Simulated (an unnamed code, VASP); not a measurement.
**Sn7H9 (Sn wire along [111], 14 atoms a period, H-terminated): VASP beside the unnamed code**

Wanted: the spread between two codes on one cell, functional and k mesh. Of the first pair: The structure shown is the start of the unnamed-code relaxation below; VASP solves that cell, so the two are compared at the walk's first step.

Program: the unnamed code. Level of theory: plane waves, with VASP 6.6.1 beside it; PBE. Results are calculated unless marked as measured.

## (1) Starting point

The cell holds 32 atoms: 14 Sn and 18 H. Cell: a = 14.360 Å, b = 15.530 Å, c = 11.518 Å, α = 90.0°, β = 90.0°, γ = 90.0°. Vacuum lies along a and b. The structure's axis is c.

## (2) the unnamed code: relaxation, PBE

The unnamed code runs on its PAW soft_1 files.

The two programs are compared at the cell with which this relaxation starts, whose forces are those of its first step.

File input.yaml:

```yaml
crystal:
  lattice:
    - [14.36, 0.0, 0.0]
    - [0.0, 15.53, 0.0]
    - [0.0, 0.0, 11.5181378703]
  atoms:
    - { symbol: Sn, position: [0.336272216, 0.412578325, 0.0] }
    - { symbol: Sn, position: [0.499999935, 0.674798331, 0.0] }
    - { symbol: Sn, position: [0.336272216, 0.412578325, 0.25] }
    - { symbol: Sn, position: [0.499999935, 0.674798331, 0.25] }
    - { symbol: Sn, position: [0.663727654, 0.412578325, 0.25] }
    - { symbol: H, position: [0.236768802, 0.64051194, 0.282688573] }
    - { symbol: H, position: [0.499999935, 0.218931101, 0.282688573] }
    - { symbol: H, position: [0.763231067, 0.64051194, 0.282688573] }
    - { symbol: H, position: [0.236768802, 0.359458047, 0.30064476] }
    - { symbol: H, position: [0.499999935, 0.781038887, 0.30064476] }
    - { symbol: H, position: [0.763231067, 0.359458047, 0.30064476] }
    - { symbol: Sn, position: [0.336272216, 0.587391663, 0.333333333] }
    - { symbol: Sn, position: [0.499999935, 0.325171656, 0.333333333] }
    - { symbol: Sn, position: [0.663727654, 0.587391663, 0.333333333] }
    - { symbol: Sn, position: [0.336272216, 0.587391663, 0.583333333] }
    - { symbol: Sn, position: [0.499999935, 0.325171656, 0.583333333] }
    - { symbol: Sn, position: [0.663727654, 0.587391663, 0.583333333] }
    - { symbol: H, position: [0.236768802, 0.534271385, 0.633978094] }
    - { symbol: H, position: [0.336272216, 0.693632218, 0.633978094] }
    - { symbol: H, position: [0.400496521, 0.272051379, 0.633978094] }
    - { symbol: H, position: [0.599503348, 0.272051379, 0.633978094] }
    - { symbol: H, position: [0.663727654, 0.693632218, 0.633978094] }
    - { symbol: H, position: [0.763231067, 0.534271385, 0.633978094] }
    - { symbol: Sn, position: [0.499999935, 0.499984994, 0.666666667] }
    - { symbol: Sn, position: [0.499999935, 0.499984994, 0.916666667] }
    - { symbol: H, position: [0.236768802, 0.465698603, 0.94935524] }
    - { symbol: H, position: [0.336272216, 0.30633777, 0.94935524] }
    - { symbol: H, position: [0.400496521, 0.727918609, 0.94935524] }
    - { symbol: H, position: [0.599503348, 0.727918609, 0.94935524] }
    - { symbol: H, position: [0.663727654, 0.30633777, 0.94935524] }
    - { symbol: H, position: [0.763231067, 0.465698603, 0.94935524] }
    - { symbol: Sn, position: [0.663727654, 0.412578325, 0.0] }
kpoints:
  mp_grid: { grid: [1, 1, 7] }
scf:
  occupations: { method: fermi_dirac, width: 0.05 }
hamiltonian:
  xc: pbe
  pseudopotentials: { kind: paw, paw: { folder: soft_1 } }
relax:
  cell: { fix: [a, b, alpha, beta, gamma] }
  max_steps: 45
  f_tol: 0.03
```

On the command line:

```bash
dft run input.yaml --threads 4 --pin off --max-ram 16384MiB --backend cpu --events-out ev --progress --plain --runs-dir out
```

Numbers of over 12 decimals in the logs are rounded to 6 here.

The log of the run:

```text
Engine: dft, x86_64-unknown-linux-gnu
Pseudopotentials: kind: paw
Pseudopotential: Sn, paw, valence charge 14, recommended cutoff 420 eV (normal), soft_1/Sn.paw
Pseudopotential: H, paw, valence charge 1, recommended cutoff 420 eV (normal), soft_1/H.paw
Functional definition: PBE
  parameter kappa = 0.804
  parameter beta = 0.066725
  exchange = pbe_x(kappa = kappa, mu = beta*pi^2/3)
  correlation = pbe_c(beta = beta)
Crystal: 32 atoms, lattice volume = 2568.669 Å³
Basis set: ecut = 420 eV, 50243 PW (Γ), exchange–correlation on 192×216×160 points (8 copies of the dense FFT grid, shifted against one another)
Bands: 139, of which v1, the nominal top of the filled ones, is band 107 counted from 1 (106 counted from 0)
Symmetry: 4 space group operations
Space group: P2/m (ITA 10), of the structure as read, at distance tolerance 1.4e-4 Å
k-points: 4 of 7
Non-local potential: Sn, projectors of the file, l = 0: 2, l = 1: 2, l = 2: 2, l = 3: 1
Non-local potential: H, projectors of the file, l = 0: 2, l = 1: 1
PAW form: soft (Blöchl's): semilocal exchange-correlation on the pseudo side does not see the compensation charge
PAW one-centre angular grid: Sn, 590 points (default); XC on 64 Gauss nodes
PAW one-centre angular grid: H, 110 points (default); XC on 64 Gauss nodes
Initial density: superposition of atomic densities (neutral atoms: chi_scale 0, normalization atom)
Initial wavefunctions: pseudopotential atomic-orbital guess
Functional: x = pbe(κ = 0.804, μ = 0.219515), c = pbe(β = 0.066725)
SCF iter   1: F=—  HF=-84622.996282 eV  |F-HF|=—  |Δ(HF+E_count)|=         —  Δρ=2.50e-2  dr2=1.65e1  ethr=3.10e-3  ⟨swp⟩=7.8  Hψ=2710  notcnv=0  defer=17
preconditioner: auto → Resta (q_TF=auto, 1.803 Å⁻¹)  ε∞=1.6  [insulator: Δε(μ)=1.911 eV  Ē_g=8.183 eV  σ=0.050 eV  W_gap=1.00  n_scr=254 (ndim 8)  ℏωp=6.3 eV  f_vac=0.644  D(μ)=0.00/eV (n_scr^D=0)  ε∞_Penn≈1.6  vacuum switching on, ρ_ref=4.9e-3 e/Å³]
SCF iter   2: F=—  HF=-84618.725653 eV  |F-HF|=—  |Δ(HF+E_count)|=    4.27e0  Δρ=8.76e-3  dr2=2.67e0  ethr=3.10e-3  ⟨swp⟩=4.0  Hψ=819  notcnv=0  defer=103
SCF iter   3: F=—  HF=-84618.140336 eV  |F-HF|=—  |Δ(HF+E_count)|=   5.85e-1  Δρ=3.04e-3  dr2=5.63e-1  ethr=1.25e-3  ⟨swp⟩=3.8  Hψ=720  notcnv=0  defer=103
SCF iter   4: F=—  HF=-84618.028878 eV  |F-HF|=—  |Δ(HF+E_count)|=   1.11e-1  Δρ=8.53e-4  dr2=1.92e-2  ethr=2.63e-4  ⟨swp⟩=4.5  Hψ=1101  notcnv=0  defer=103
SCF iter   5: F=—  HF=-84618.032463 eV  |F-HF|=—  |Δ(HF+E_count)|=   3.59e-3  Δρ=2.76e-4  dr2=1.68e-3  ethr=8.99e-6  ⟨swp⟩=2.0  Hψ=551  notcnv=0  defer=103
SCF iter   6: F=—  HF=-84618.033661 eV  |F-HF|=—  |Δ(HF+E_count)|=   1.20e-3  Δρ=7.93e-5  dr2=5.61e-4  ethr=7.87e-7  ⟨swp⟩=2.0  Hψ=881  notcnv=0  defer=103
SCF iter   7: F=—  HF=-84618.033642 eV  |F-HF|=—  |Δ(HF+E_count)|=   1.91e-5  Δρ=2.36e-5  dr2=3.85e-5  ethr=2.62e-7  ⟨swp⟩=2.0  Hψ=861  notcnv=0  defer=103
SCF iter   8: F=—  HF=-84618.033820 eV  |F-HF|=—  |Δ(HF+E_count)|=   1.78e-4  Δρ=8.03e-6  dr2=1.97e-6  ethr=1.80e-8  ⟨swp⟩=2.0  Hψ=704  notcnv=0  defer=103
SCF iter   9: F=—  HF=-84618.033823 eV  |F-HF|=—  |Δ(HF+E_count)|=   3.58e-6  Δρ=2.36e-6  dr2=1.75e-7  ethr=9.22e-10  ⟨swp⟩=3.0  Hψ=999  notcnv=0  defer=103
SCF iter  10: F=-84618.033824 eV  HF=-84618.033824 eV  |F-HF|=2.01e-8  |Δ(HF+E_count)|=   4.59e-7  Δρ=6.97e-7  dr2=1.37e-8  ethr=4.67e-11  ⟨swp⟩=5.0  Hψ=1719  notcnv=0
SCF 1 converged in 10 iterations: F = -84618.033824 eV  dr2 = 1.37e-8
  greatest PAW one-centre occupation: 0.991 electrons in one spin orbital (limit 2), on the Sn atom at site 15 (counted from 0), in its partial waves of l = 2
relax step   1: F+E_penalty+E_count = -84618.03382382 eV  Δ(F+E_penalty+E_count) = +0.000e0 eV  max|allowed force component| = 2.141e-1 eV/Å  Δτ_max = 0.0000 Å  P = -0.380 GPa  Ω = 2568.669 Å³  fix = [a, b, alpha, beta, gamma]  reactions: a -0.419, b -0.421 GPa; alpha -0.000 GPa/rad  (10 SCF iters, dr2 threshold 1.00e-7 eV, accepted)
[...]
relax step   5: F+E_penalty+E_count = -84618.19893326 eV  Δ(F+E_penalty+E_count) = -5.100e-3 eV  max|allowed force component| = 3.121e-3 eV/Å  Δτ_max = 0.0235 Å  P = -0.003 GPa  Ω = 2567.230 Å³  energy of the carried Pulay correction = +1.064e-4 eV  fix = [a, b, alpha, beta, gamma]  reactions: a -0.002, b -0.005 GPa; alpha +0.000 GPa/rad  (9 SCF iters, accepted)
[...]
relax step   6: F+E_penalty+E_count = -84618.19882442 eV  Δ(F+E_penalty+E_count) = +1.088e-4 eV  max|allowed force component| = 3.119e-3 eV/Å  Δτ_max = 0.0000 Å  P = -0.003 GPa  Ω = 2567.230 Å³  fix = [a, b, alpha, beta, gamma]  reactions: a -0.002, b -0.005 GPa; alpha +0.000 GPa/rad  stress off target by 1.84e-3 GPa on what of the cell is left free  SCF on the basis re-selected at this cell (its energy is not comparable with the rows above)  (5 SCF iters)
basis re-selected at this cell: Δ(F+E_penalty+E_count) = +1.088e-4 eV, ΔP = +0.000 GPa vs the last step (what re-selecting the basis moved, of the pressure what is left beyond the Pulay correction that the steps carried, after the strain that the cell walked since its last selection, with what the two solves' SCF thresholds leave and, on support functions, any second-order correction that the steps lacked; it is no m [...]
SCF converged after 5 iterations
Free energy (F): -84618.198824 eV
Harris-Foulkes:  -84618.198824 eV  (|F-HF|=1.46e-10)
Internal energy: -84618.198824 eV  (E = F + TS)
E sigma→0 (E₀):  -84618.198824 eV
Fermi energy:    -1.917304 eV
--- Per-component energies (eV) ---
  E_band       = -3761.936166
  E_kinetic    = 2577.019086
  E_local      = -69370.052384  (includes V_loc(G=0)·N_el)
  E_nonlocal   = 2039.079599
  E_hartree    = 33432.684894
  E_xc         = -1902.588878
  E_vxc        = -1304.801133  (∫ρ·V_xc dr)
  E_paw        = -61198.024045  (= ΣΔE_a)
  E_vpaw       = -4568.537319  (= ΣTr[D̂ρ^β])
  E_aug_tail   = -0.011795  (compensation charges beyond the density's cutoff)
  E_ewald      = 9803.694698
  E_smearing   = -0.000000  (= −TS)
  E_closure    = -0.000000  (closes the sum)
  Σ components = -84618.198824   (vs F -84618.198824, Δ=0.00e0)
--- Forces (eV/Å), atoms counted from 1 ---
  atom   1  Sn    -0.00106504    -0.00053218    -0.00002582
  atom   2  Sn     0.00000000     0.00125087    -0.00002634
  atom   3  Sn     0.00076135     0.00034906    -0.00103270
  atom   4  Sn    -0.00000000    -0.00131216    -0.00081263
  atom   5  Sn    -0.00076135     0.00034906    -0.00103270
  atom   6  H      0.00158074    -0.00112570     0.00306658
  atom   7  H      0.00000000     0.00211791     0.00311933
  atom   8  H     -0.00158074    -0.00112570     0.00306658
  atom   9  H      0.00158074     0.00112570    -0.00306658
  atom  10  H     -0.00000000    -0.00211791    -0.00311933
  atom  11  H     -0.00158074     0.00112570    -0.00306658
  atom  12  Sn     0.00076135    -0.00034906     0.00103270
  atom  13  Sn     0.00000000     0.00131216     0.00081263
  atom  14  Sn    -0.00076135    -0.00034906     0.00103270
  atom  15  Sn    -0.00106504     0.00053218     0.00002582
  atom  16  Sn    -0.00000000    -0.00125087     0.00002634
  atom  17  Sn     0.00106504     0.00053218     0.00002582
  atom  18  H      0.00194139    -0.00039564    -0.00125455
  atom  19  H      0.00135896    -0.00138068    -0.00114006
  atom  20  H      0.00065111     0.00178889    -0.00106006
  atom  21  H     -0.00065111     0.00178889    -0.00106006
  atom  22  H     -0.00135896    -0.00138068    -0.00114006
  atom  23  H     -0.00194139    -0.00039564    -0.00125455
  atom  24  Sn     0.00000000     0.00009418    -0.00182048
  atom  25  Sn    -0.00000000    -0.00009418     0.00182048
  atom  26  H      0.00194139     0.00039564     0.00125455
  atom  27  H      0.00135896     0.00138068     0.00114006
  atom  28  H      0.00065111    -0.00178889     0.00106006
  atom  29  H     -0.00065111    -0.00178889     0.00106006
  atom  30  H     -0.00135896     0.00138068     0.00114006
  atom  31  H     -0.00194139     0.00039564     0.00125455
  atom  32  Sn     0.00106504    -0.00053218    -0.00002582
  max |Σ_I F_I| component: 2.03e-18 eV/Å
--- Stress (GPa, compression-positive) ---
       -0.001824      -0.000000       0.000000
       -0.000000      -0.004560      -0.000040
        0.000000      -0.000040      -0.001844
  P = ⅓ Tr σ = -0.0027 GPa (-0.027 kbar)
--- Relaxed structure (5 steps of the walk, 3 accepted, 1 SCFs on fresh bases) ---
  F+E_penalty+E_count = -84618.19882442 eV   max|allowed force component| = 3.119e-3 eV/Å   (the final SCF, on the basis selected at the relaxed cell)
  cell:  # Å, volume = 2567.2299 Å³
    - [14.36, 0, 0]
    - [0, 15.53, 0]
    - [0, 0, 11.511684]
  atoms:
    - { symbol: Sn, position: [0.340150, 0.414642, 0.00263939] }
    - { symbol: Sn, position: [0.5, 0.670686, 0.00261496] }
    - { symbol: Sn, position: [0.340064, 0.414582, 0.248725] }
    - { symbol: Sn, position: [0.5, 0.670823, 0.248699] }
    - { symbol: Sn, position: [0.659936, 0.414582, 0.248725] }
    - { symbol: H, position: [0.241179, 0.638136, 0.284237] }
    - { symbol: H, position: [0.5, 0.223591, 0.284236] }
    - { symbol: H, position: [0.758821, 0.638136, 0.284237] }
    - { symbol: H, position: [0.241179, 0.361834, 0.299096] }
    - { symbol: H, position: [0.5, 0.776379, 0.299097] }
    - { symbol: H, position: [0.758821, 0.361834, 0.299096] }
    - { symbol: Sn, position: [0.340064, 0.585388, 0.334609] }
    - { symbol: Sn, position: [0.5, 0.329147, 0.334634] }
    - { symbol: Sn, position: [0.659936, 0.585388, 0.334609] }
    - { symbol: Sn, position: [0.340150, 0.585328, 0.580694] }
    - { symbol: Sn, position: [0.5, 0.329284, 0.580718] }
    - { symbol: Sn, position: [0.659850, 0.585328, 0.580694] }
    - { symbol: H, position: [0.240545, 0.535193, 0.632046] }
    - { symbol: H, position: [0.337324, 0.690155, 0.632068] }
    - { symbol: H, position: [0.403232, 0.274611, 0.632089] }
    - { symbol: H, position: [0.596768, 0.274611, 0.632089] }
    - { symbol: H, position: [0.662676, 0.690155, 0.632068] }
    - { symbol: H, position: [0.759455, 0.535193, 0.632046] }
    - { symbol: Sn, position: [0.5, 0.499976, 0.667653] }
    - { symbol: Sn, position: [0.5, 0.499994, 0.915680] }
    - { symbol: H, position: [0.240545, 0.464777, 0.951288] }
    - { symbol: H, position: [0.337324, 0.309815, 0.951266] }
    - { symbol: H, position: [0.403232, 0.725359, 0.951245] }
    - { symbol: H, position: [0.596768, 0.725359, 0.951245] }
    - { symbol: H, position: [0.662676, 0.309815, 0.951266] }
    - { symbol: H, position: [0.759455, 0.464777, 0.951288] }
    - { symbol: Sn, position: [0.659850, 0.414642, 0.00263939] }
```

Wall time 95 s (4 threads of Intel Xeon Platinum 8488C (Sapphire Rapids), shared host); peak memory 5.9 GiB.

The column dr2 measures how far the density is from self-consistency, as an energy; F and HF (Harris–Foulkes) agree once it is small.

## (3) VASP: single point, PBE, start cell, pair 1

The same cell, functional, mesh and smearing now go to VASP, with its own data sets.

Lines of VASP's logs that name or quote its potential files are left out.

File INCAR:

```
SYSTEM = Sn7H9
PREC = Accurate
ENCUT = 400
EDIFF = 1E-06
NELM = 120
ISMEAR = -1
SIGMA = 0.05
LREAL = Auto
ALGO = Normal
GGA = PE
NBANDS = 132
LORBIT = 11
LWAVE = .FALSE.
LCHARG = .FALSE.
ISIF = 2
LASPH = .TRUE.
GGA_COMPAT = .FALSE.
EFERMI = MIDGAP
KPAR = 4
```

File POSCAR:

```
Sn7H9
1.0
   14.3600000000      0.0000000000      0.0000000000
    0.0000000000     15.5300000000      0.0000000000
    0.0000000000      0.0000000000     11.5181380000
Sn H
14 18
Direct
    0.3362722841      0.4125783001      0.0000000000
    0.5000000000      0.6747983258      0.0000000000
    0.3362722841      0.4125783001      0.2499999566
    0.5000000000      0.6747983258      0.2499999566
    0.6637277159      0.4125783001      0.2499999566
    0.3362722841      0.5873916935      0.3333333044
    0.5000000000      0.3251716677      0.3333333044
    0.6637277159      0.5873916935      0.3333333044
    0.3362722841      0.5873916935      0.5833333478
    0.5000000000      0.3251716677      0.5833333478
    0.6637277159      0.5873916935      0.5833333478
    0.5000000000      0.4999849968      0.6666666956
    0.5000000000      0.4999849968      0.9166666522
    0.6637277159      0.4125783001      0.0000000000
    0.2367688719      0.6405119124      0.2826885734
    0.5000000000      0.2189311011      0.2826885734
    0.7632311281      0.6405119124      0.2826885734
    0.2367688719      0.3594580167      0.3006447744
    0.5000000000      0.7810388925      0.3006447744
    0.7632311281      0.3594580167      0.3006447744
    0.2367688719      0.5342714102      0.6339780787
    0.3362722841      0.6936321958      0.6339780787
    0.4004965877      0.2720513844      0.6339780787
    0.5995034123      0.2720513844      0.6339780787
    0.6637277159      0.6936321958      0.6339780787
    0.7632311281      0.5342714102      0.6339780787
    0.2367688719      0.4656985834      0.9493552691
    0.3362722841      0.3063377978      0.9493552691
    0.4004965877      0.7279186091      0.9493552691
    0.5995034123      0.7279186091      0.9493552691
    0.6637277159      0.3063377978      0.9493552691
    0.7632311281      0.4656985834      0.9493552691
```

File KPOINTS:

```
Automatic mesh
0
Gamma
1 1 7
0 0 0
```

Potentials, in the order of the species: Sn_d and H (PBE family, release 64).

On the command line:

```bash
mpirun -np 4 vasp_std
```

The log of the run:

```text
[banner, memory and clock lines left out]
running    4 mpi-ranks, on    1 nodes
[...]
LDA part: xc-table for (Slater+PW92), standard interpolation
 POSCAR, INCAR and KPOINTS ok, starting setup
[...]
entering main loop
       N       E                     dE             d eps       ncg     rms          rms(c)
DAV:   1     0.148029628163E+04    0.14803E+04   -0.85855E+04  1376   0.110E+03
DAV:   2     0.330960114620E+02   -0.14472E+04   -0.14290E+04  1224   0.299E+02
DAV:   3    -0.106551981427E+03   -0.13965E+03   -0.13910E+03  1256   0.123E+02
DAV:   4    -0.112002405781E+03   -0.54504E+01   -0.54392E+01  1200   0.276E+01
[...]
DAV:  22    -0.107039725991E+03   -0.81177E-05   -0.58226E-07   816   0.205E-03    0.419E-04
DAV:  23    -0.107039728386E+03   -0.23950E-05   -0.23730E-07   744   0.141E-03    0.197E-04
DAV:  24    -0.107039728769E+03   -0.38265E-06   -0.60992E-08   808   0.130E-03
   1 F= -.10703973E+03 E0= -.10703973E+03  d E =-.100594E-08
```

Parts of OUTCAR (step 3):

```text
  Total       -8.0508605     -8.0881031     -6.0306247      0.0000000      0.0058736      0.0000000
  in kB       -5.0216300     -5.0448596     -3.7615316      0.0000000      0.0036636      0.0000000
  external PRESSURE =      -4.6093404 kB  Pullay stress =       0.0000000 kB

 POSITION                                       TOTAL-FORCE (eV/Angst)
 -----------------------------------------------------------------------------------
      4.82887      6.40734      0.00000         0.089470      0.052446      0.117061
      7.18000     10.47962      0.00000         0.000000     -0.101672      0.116218
      4.82887      6.40734      2.87953         0.112393      0.063018     -0.107263
      7.18000     10.47962      2.87953         0.000000     -0.127649     -0.107060
      9.53113      6.40734      2.87953        -0.112393      0.063018     -0.107263
      4.82887      9.12219      3.83938         0.112393     -0.063018      0.107263
      7.18000      5.04992      3.83938         0.000000      0.127649      0.107060
      9.53113      9.12219      3.83938        -0.112393     -0.063018      0.107263
      4.82887      9.12219      6.71891         0.089470     -0.052446     -0.117061
      7.18000      5.04992      6.71891         0.000000      0.101672     -0.116218
      9.53113      9.12219      6.71891        -0.089470     -0.052446     -0.117061
      7.18000      7.76477      7.67876         0.000000      0.000280     -0.037877
      7.18000      7.76477     10.55829         0.000000     -0.000280      0.037877
      9.53113      6.40734      0.00000        -0.089470      0.052446      0.117061
[...]
-----------------------------------------------------------------------------------
    total drift:                                0.000000     -0.000081      0.001874

  FREE ENERGIE OF THE ION-ELECTRON SYSTEM (eV)
  ---------------------------------------------------
  free  energy   TOTEN  =      -107.0397287689 eV

  energy  without entropy=     -107.0397287679  energy(sigma->0) =     -107.03972877

[... 3 further parts left out ...]
[key lines of the parts left out:]
E-fermi :  -2.3506
```

## (4) Differences

Known differences besides the potentials themselves: the cutoff is 420 eV in the unnamed code and 400 eV in VASP (PREC = Accurate, projectors in real space). Total energies have different zeros and are not compared.

Forces on 10 of the 32 atoms, those with the largest forces and the largest differences (eV/Å; atoms numbered as in POSCAR):

```
atom        unnamed x, y, z           VASP x, y, z
 Sn2   0.000, -0.115, 0.125   0.000, -0.102, 0.116
 Sn9  0.100, -0.058, -0.124  0.089, -0.052, -0.117
Sn10   0.000, 0.115, -0.125   0.000, 0.102, -0.116
 H21   0.160, 0.152, -0.029   0.171, 0.157, -0.034
 H23   0.211, 0.063, -0.029   0.221, 0.070, -0.034
 H24  -0.211, 0.063, -0.029  -0.221, 0.070, -0.034
 H26  -0.160, 0.152, -0.029  -0.171, 0.157, -0.034
 H27   0.160, -0.152, 0.029   0.171, -0.157, 0.034
 H30  -0.211, -0.063, 0.029  -0.221, -0.070, 0.034
 H32  -0.160, -0.152, 0.029  -0.171, -0.157, 0.034
```

The forces differ by 7.4 meV/Å r.m.s., which is 7.0 % of the r.m.s. force of 0.106 eV/Å (both taken over all components).

## (5) the unnamed code: relaxation, PBE

This run makes the geometry at which the two programs are then compared.

The structure compared here is the end of the unnamed-code relaxation.

This is the run of step 2 again, met here at its other cell.

(Continued in part 2 of 2.)

[Lines on the potential files, build, host, timing and source positions are cut from VASP's logs without a mark.]

[Logs are printed without paths, hosts, clocks, repeated set-up lines and the standing remarks that a program may print on its own settings, such as how far it seeks lower states.]

[Hosts, paths, dates, database ids (printed as entryN), source tags and the programs' standing remarks are cut or masked in the printed files.]

[VASP runs that did not converge can be left out without a line of their own.]
